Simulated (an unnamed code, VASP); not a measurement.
This is a calculation of SrB3Pt for VASP 6.6.1.

INCAR

```
PREC = Accurate ; ENCUT = 600
EDIFF = 1E-7 ; ISMEAR = -1
SIGMA = 0.05 ; LREAL = F
LASPH = T ; NELM = 100
ALGO = Fast ; ISIF = 3
LWAVE = F ; LCHARG = F
GGA = PS ; IBRION = 2
NSW = 60 ; EDIFFG = -0.02
PSTRESS = 0
```

KPOINTS

```
regular mesh
0
Gamma
  5 5 5
```

The input POSCAR:

```
SrB3Pt
1.0
    4.5405600000      0.0000000000      0.0000000000
    0.0000000000      4.5405600000      0.0000000000
    0.0000000000      0.0000000000      4.5405600000
Sr B Pt
1 3 1
Direct
    0.0000000000      0.0000000000      0.0000000000
    0.5000000000      0.0000000000      0.0000000000
    0.0000000000      0.5000000000      0.0000000000
    0.0000000000      0.0000000000      0.5000000000
    0.5000000000      0.5000000000      0.5000000000
```

Potentials or basis: VASP PAW PBE potentials, release 64 (Sr_sv, B, Pt).

Launch:

```bash
$ cat potpaw_PBE.64/Sr_sv/POTCAR potpaw_PBE.64/B/POTCAR potpaw_PBE.64/Pt/POTCAR > POTCAR
$ mpirun -np 1 vasp_std > vasp.out
```

Task: Translate it to the unnamed code. Potentials there: unnamed-code PAW.

Result: As run (the cutoff follows the program's own potentials):

File input.yaml:

```yaml
crystal:
  lattice:
    - [4.54056, 0.0, 0.0]
    - [0.0, 4.54056, 0.0]
    - [0.0, 0.0, 4.54056]
  atoms:
    - { symbol: Sr, position: [0.0, 0.0, 0.0] }
    - { symbol: B, position: [0.5, 0.0, 0.0] }
    - { symbol: B, position: [0.0, 0.5, 0.0] }
    - { symbol: B, position: [0.0, 0.0, 0.5] }
    - { symbol: Pt, position: [0.5, 0.5, 0.5] }
hamiltonian:
  xc: pbesol
  pseudopotentials: { kind: paw }
kpoints:
  mp_grid: { grid: [5, 5, 5] }
scf:
  occupations: { method: fermi_dirac, width: 0.05 }
output:
  forces: true
  stress: true
  eigenvalues: true
relax:
  f_tol: 0.01
  max_steps: 40
  cell: { stress_tol: 0.05 }
```

Potentials or basis: unnamed-code PAW.

Run with:

```sh
$ dft run input.yaml --threads 2 --pin off --max-ram 5632MiB --backend cpu --events-out ev --progress --plain --runs-dir out
```

Both were run:

|  | VASP | unnamed code | unnamed code less VASP |
| --- | --- | --- | --- |
| gap on the k mesh at the Fermi level, each at its own relaxed structure (eV) | none | none | - |
| relaxed volume (Å³/atom) | 16.29 | 16.06 | -0.224 |
| relaxed cell length with the largest relative difference (Å) | 4.334 | 4.314 | -0.0199 |
| energy change over the relaxation (meV/atom) | -105 | -31 | +74.1 |

A gap of «none» marks a metal or a gap that the smearing closes. One of these differences is far larger than is usual between the two programs; its cause wasn't traced. The two sets of potentials don't hold the same shells in valence.

Caveats: the PAW data sets were made with another functional, which shifts forces and pressure a little (VASP); the plane-wave basis is chosen anew once the cell has moved, so the energies of steps on either side of that aren't comparable (unnamed code); the PAW data sets come from PBE, with cores solved anew for the run's functional, which leaves a small shift of forces and pressure (unnamed code). The runs have no spin-orbit coupling, so splittings on Pt are missing.

How long it took:

|  | VASP | unnamed code |
| --- | --- | --- |
| wall time | not given | 2.5 s |
| run on | 1 core | 2 threads |
| processor | AMD EPYC 9R45 (Zen 5) | AMD EPYC 9R45 (Zen 5) |
| launch command | `mpirun -np 1 vasp_std > vasp.out` | `dft run input.yaml --threads 2 --pin off --max-ram 5632MiB --backend cpu --events-out ev --progress --plain --runs-dir out` |

Each run was timed once on a host shared with other jobs, which can slow it. The unnamed code's time covers its whole relaxation, of 6 steps. The unnamed code was a development build. These times show the scale of the cost.
